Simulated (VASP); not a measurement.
A hop in Ti (hcp): H adatom between hollow sites of the close-packed face, in a supercell of 28 atoms. Nudged elastic band with 3 images between relaxed ends, without a climbing image, so the barrier is a lower bound. Calculation: PBE GGA, VASP's PBE PAW potentials (set 64) (plane waves; VASP 6.6.1). Run with PREC = Normal, LREAL = Auto, ISYM = 0, 400 eV cut-off, 2×2×1 Monkhorst-Pack mesh, first-order Methfessel-Paxton smearing of 0.10 eV, potentials Ti H.

The cell holds a wide vacuum, so values per volume refer to the whole cell.

First end (POSCAR):

```
Ti27H
1.0
     8.765668    0.000000    0.000000
     4.382834    7.591292    0.000000
     0.000000    0.000000   20.806001
Ti H
27 1
Direct
     0.999348    0.999347    0.449940
     0.334630    0.999349    0.449944
     0.667032    0.999277    0.448921
     0.999351    0.334630    0.449944
     0.333611    0.333611    0.450768
     0.666112    0.333604    0.450769
     0.999277    0.667036    0.448920
     0.333602    0.666117    0.450768
     0.667028    0.667033    0.448925
     0.890821    0.221255    0.555855
     0.221255    0.221255    0.555856
     0.556117    0.221090    0.555691
     0.889262    0.554776    0.555179
     0.221092    0.556117    0.555690
     0.556118    0.556121    0.555692
     0.889299    0.889265    0.555184
     0.221252    0.890823    0.555855
     0.554775    0.889264    0.555180
     0.998735    0.998736    0.661672
     0.335890    0.998721    0.661665
     0.667415    0.998522    0.661156
     0.998721    0.335890    0.661664
     0.336263    0.336264    0.663475
     0.660805    0.336262    0.663474
     0.998521    0.667417    0.661155
     0.336260    0.660807    0.663475
     0.667408    0.667410    0.661151
     0.444443    0.444445    0.718209
```

Last end:

```
Ti27H
1.0
     8.765668    0.000000    0.000000
     4.382834    7.591292    0.000000
     0.000000    0.000000   20.806001
Ti H
27 1
Direct
     1.000052    1.000065    0.449821
     0.335086    0.996511    0.450266
     0.666558    1.000057    0.449816
     0.996515    0.335076    0.450269
     0.335085    0.335072    0.450268
     0.667077    0.332510    0.449488
     1.000055    0.666549    0.449817
     0.332520    0.667070    0.449489
     0.667078    0.667076    0.449492
     0.888392    0.221699    0.556150
     0.222223    0.222215    0.553852
     0.556584    0.221684    0.556150
     0.888406    0.556575    0.556149
     0.221688    0.556577    0.556148
     0.555560    0.555547    0.553537
     0.888888    0.888883    0.555635
     0.221702    0.888400    0.556149
     0.556573    0.888411    0.556150
     0.999569    0.999567    0.661998
     0.332961    1.000741    0.661217
     0.667526    0.999570    0.661991
     1.000740    0.332964    0.661214
     0.332959    0.332967    0.661215
     0.662205    0.342235    0.663421
     0.999564    0.667538    0.661989
     0.342229    0.662217    0.663422
     0.662207    0.662225    0.663419
     0.555556    0.555556    0.717646
```

Q: Predict the energy profile and the barrier.

A: 
| image | path length (Å) | E − E(first end) (eV) |
|---|---|---|
| 0 | 0.00 | 0.000 |
| 1 | 0.51 | 0.084 |
| 2 | 1.02 | 0.199 |
| 3 | 1.54 | 0.032 |
| 4 | 2.06 | -0.043 |
The highest image is number 2 (counting the first end as 0), 1.02 Å along the path. The barrier is 0.20 eV forward and 0.24 eV back; the ends differ by -0.04 eV.

The slab is only three Ti layers thick and the k-mesh is coarse for a metal, so the small difference between the two hollow sites, even its sign, may not hold for a thick slab on a dense mesh.
